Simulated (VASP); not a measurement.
Input:

```xyz
62
Lattice="8.7583 0.0000 0.0000 0.0000 8.7583 0.0000 0.0000 0.0000 8.7583" Properties=species:S:1:pos:R:3 pbc="T T T"
Si     4.3792     0.0000     0.0000
Si     6.5687     2.1896     0.0000
Si     6.5687     0.0000     2.1896
Si     0.0000     0.0000     0.0000
Si     2.1896     2.1896     0.0000
Si     4.3792     4.3792     0.0000
Si     6.5687     6.5687     0.0000
Si     2.1896     0.0000     2.1896
Si     4.3816     2.2377     2.1662
Si     6.5917     4.3663     2.1879
Si     4.3792     0.0000     4.3792
Si     6.5243     2.2026     4.3377
Si     6.5687     0.0000     6.5687
Si     0.0000     4.3792     0.0000
Si     2.1896     6.5687     0.0000
Si     0.0000     2.1896     2.1896
Si     2.2331     4.3415     2.2227
Si     4.4085     6.5888     2.1902
Si     0.0000     0.0000     4.3792
Si     2.1414     2.1984     4.3984
Si     6.5321     6.5467     4.3943
Si     2.1896     0.0000     6.5687
Si     4.4026     2.1712     6.5383
Si     6.5790     4.3390     6.6174
Si     0.0000     6.5687     2.1896
Si     0.0000     4.3792     4.3792
Si     2.2058     6.5535     4.3564
Si     0.0000     2.1896     6.5687
Si     2.2052     4.3882     6.6083
Si     4.3674     6.5278     6.5259
Si     0.0000     6.5687     6.5687
C      5.4740     1.0948     1.0948
C      7.6635     3.2844     1.0948
C      7.6635     1.0948     3.2844
C      1.0948     1.0948     1.0948
C      3.2844     3.2844     1.0948
C      5.4740     5.4740     1.0948
C      7.6635     7.6635     1.0948
C      3.2844     1.0948     3.2844
C      7.6635     5.4740     3.2844
C      5.4740     1.0948     5.4740
C      7.6635     3.2844     5.4740
C      7.6635     1.0948     7.6635
C      1.0948     5.4740     1.0948
C      3.2844     7.6635     1.0948
C      1.0948     3.2844     3.2844
C      3.2756     5.4906     3.2380
C      5.4740     7.6635     3.2844
C      1.0948     1.0948     5.4740
C      3.2704     3.2989     5.4469
C      5.4591     5.4945     5.5094
C      7.6635     7.6635     5.4740
C      3.2844     1.0948     7.6635
C      5.4740     3.2844     7.6635
C      7.6635     5.4740     7.6635
C      1.0948     7.6635     3.2844
C      1.0948     5.4740     5.4740
C      3.2844     7.6635     5.4740
C      1.0948     3.2844     7.6635
C      3.2844     5.4740     7.6635
C      5.4740     7.6635     7.6635
C      1.0948     7.6635     7.6635
```
Cell charge +2.

Level of theory: PBE GGA, VASP's PBE PAW potentials (set 64) (plane waves; VASP). Settings: PREC = Normal, LREAL = Auto, ISYM = 0, NELECT = 246.0, EDIFF = 1E-5, 400 eV cut-off, 1×1×1 Γ-centred mesh, Gaussian smearing of 0.050 eV, potentials Si C. Starting moments (MAGMOM): 62*0.0323. The cell's moment is fixed (NUPDOWN = 2).

At this cut-off the stress carries a Pulay error, which pulls relaxed volumes low. The cell is charged, with a uniform compensating background. The supercell is sampled at Γ alone, which is coarse: total energies, pressure and levels can be off, energies of defects by several tenths of an eV.

The ions are relaxed. What does this cell relax into?

```xyz
62
Lattice="8.7583 0.0000 0.0000 0.0000 8.7583 0.0000 0.0000 0.0000 8.7583" Properties=species:S:1:pos:R:3 pbc="T T T"
Si     4.3792     0.0040     0.0024
Si     6.5736     2.1841     8.7440
Si     6.5759     8.7445     2.1827
Si     0.0015     8.7561     8.7562
Si     2.1893     2.1837     8.7582
Si     4.3785     4.3793     8.7493
Si     6.5744     6.5694     8.7581
Si     2.1890     8.7580     2.1840
Si     4.3724     2.1418     2.1509
Si     6.6158     4.3858     2.1483
Si     4.3761     8.7499     4.3806
Si     6.6106     2.1473     4.3762
Si     6.5749     0.0010     6.5663
Si     8.7547     4.3783     0.0030
Si     2.1861     6.5716     0.0060
Si     0.0126     2.1807     2.1825
Si     2.1914     4.3590     2.2089
Si     4.3987     6.5662     2.2088
Si     8.7534     0.0033     4.3844
Si     2.1823     2.1965     4.3767
Si     6.5603     6.5746     4.3770
Si     2.1813     0.0084     6.5736
Si     4.3876     2.2094     6.5591
Si     6.5485     4.3694     6.5598
Si     0.0006     6.5683     2.1852
Si     0.0066     4.3806     4.3804
Si     2.1809     6.5775     4.4170
Si     8.7561     2.1816     6.5670
Si     2.1816     4.4050     6.5715
Si     4.3528     6.5757     6.5728
Si     8.7493     6.5763     6.5738
C      5.4972     1.0887     1.0886
C      7.6690     3.2604     1.0883
C      7.6709     1.0864     3.2574
C      1.1053     1.0871     1.0856
C      3.3135     3.2851     1.1072
C      5.4719     5.4452     1.1061
C      7.6713     7.6522     1.0866
C      3.3067     1.1022     3.2878
C      7.6545     5.4502     3.2871
C      5.4713     1.1067     5.4433
C      7.6515     3.2865     5.4440
C      7.6687     1.0881     7.6531
C      1.0971     5.4692     1.0940
C      3.2883     7.6616     1.0937
C      1.0968     3.2719     3.2755
C      3.1673     5.5909     3.1932
C      5.4850     7.6600     3.2755
C      1.0876     1.0868     5.4676
C      3.1606     3.1877     5.5802
C      5.5701     5.5959     5.5809
C      7.6698     7.6689     5.4673
C      3.2871     1.0931     7.6636
C      5.4815     3.2765     7.6556
C      7.6650     5.4703     7.6641
C      1.0895     7.6688     3.2803
C      1.0828     5.4781     5.4782
C      3.2797     7.6739     5.4791
C      1.0867     3.2815     7.6686
C      3.2819     5.4746     7.6696
C      5.4759     7.6706     7.6687
C      1.0976     7.6600     7.6619
```
Cell charge +2. The cell ends with 2.00 μB, on the first 30 sites 0.01 0.00 0.00 0.00 0.00 0.00 0.00 0.00 0.01 0.01 0.00 0.00 0.00 0.01 0.00 0.00 0.01 0.01 0.00 -0.01 -0.01 0.00 -0.01 -0.01 0.00 0.00 0.00 0.00 -0.01 -0.01 μB.

How much energy does the relaxation gain?

The energy (σ→0) changes by -13.8 meV/atom, in 12 ionic steps.

```csv
step,E(σ→0) (eV),max force (eV/Å),pressure (GPa),volume (Å³)
1,-471.8712,1.880,-7.25,671.84
2,-472.4170,1.494,-6.77,671.84
3,-472.4695,1.080,-6.96,671.84
4,-472.6253,0.459,-6.57,671.84
5,-472.6298,0.533,-6.49,671.84
6,-472.7017,0.237,-6.21,671.84
7,-472.7018,0.244,-6.20,671.84
8,-472.7232,0.138,-6.08,671.84
9,-472.7234,0.133,-6.09,671.84
10,-472.7286,0.054,-6.07,671.84
11,-472.7286,0.054,-6.06,671.84
12,-472.7298,0.026,-6.06,671.84
```

The cell is a supercell with a defect, built from SiC (zinc blende): vac_Si-vac_C, charge +2.
